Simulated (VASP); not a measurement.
# TlGaSe2 (space group I4/mcm): computed properties

Computed with r2SCAN meta-GGA, VASP's PBE PAW potentials (set 64) (plane waves; VASP).

```json
{
 "space_group": "I4/mcm (140)",
 "cell": "a = b = 8.120 Å, c = 6.451 Å, α = β = γ = 90.00°",
 "volume_per_atom": "26.59 Å³/atom",
 "band gap (over mesh and band path)": "0.84 eV",
 "smallest direct gap (over mesh and band path)": "0.84 eV",
 "band_edge_character": "direct, M to M",
 "density": "6.75 g/cm³"
}
```

GaTlSe₂ is modelled in the tetragonal space group I4/mcm (No. 140), Pearson symbol tI16. Lattice parameters: a = b = 8.1205 Å, c = 6.4513 Å, α = β = γ = 90.00°. Tl on 4a sees 8 Se at 3.454 Å. Ga on 4b has 4 Se at 2.438 Å (tetrahedral). Se on 8h is surrounded by 2 Ga at 2.438 Å and 4 Tl at 3.454 Å. (Neighbours: up to the widest gap in distance over summed covalent radii, below 1.35, at either atom; cation-cation and far metal-metal contacts left out.)
(The calculation used a cell of 8 atoms; values per cell refer to that cell.)

Unless said otherwise, spin-orbit coupling is left out, though it shifts the bands of the heavy elements here.

The structure comes from a computed database's TlGaSe2 entry (I4/mcm); how it stands against other phases isn't given here. It was relaxed first. Symmetry was kept, so distortions that lower it aren't found.
